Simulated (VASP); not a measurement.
Given:

```
O2Si
1.0
    4.97157     0.00000     0.00000
    0.00000     4.97157     0.00000
    0.00000     0.00000     6.90091
Si O
4 8
Direct
  0.30387   0.30387   0.00000
  0.80387   0.19613   0.75000
  0.19613   0.80387   0.25000
  0.69613   0.69613   0.50000
  0.23804   0.11163   0.18248
  0.73804   0.38837   0.56752
  0.26196   0.61163   0.06752
  0.76196   0.88837   0.68248
  0.88837   0.76196   0.31752
  0.38837   0.73804   0.43248
  0.61163   0.26196   0.93248
  0.11163   0.23804   0.81752
```

Calculation: r2SCAN meta-GGA, VASP's PBE PAW potentials (set 64) (plane waves; VASP 6.6.1). Numerical set-up: 520 eV cut-off, 5×5×4 Γ-centred mesh, tetrahedra with Blöchl corrections, potentials Si O.

Task: The job: SiO2 (cristobalite), 12 atoms, r2SCAN, static run followed by bands along nine high-symmetry lines (6 k-points each), 520 eV, 5×5×4 Γ-centred mesh. Roughly how much core time does it take on a busy server core?

Result: About 30 core-minutes (one run on a shared machine, a rough figure). It had 18 irreducible k-points on the mesh besides those on the lines, 39 bands, up to 4622 plane waves and 25 electronic steps.

The compound is SiO2 in the cristobalite structure. It was relaxed first.
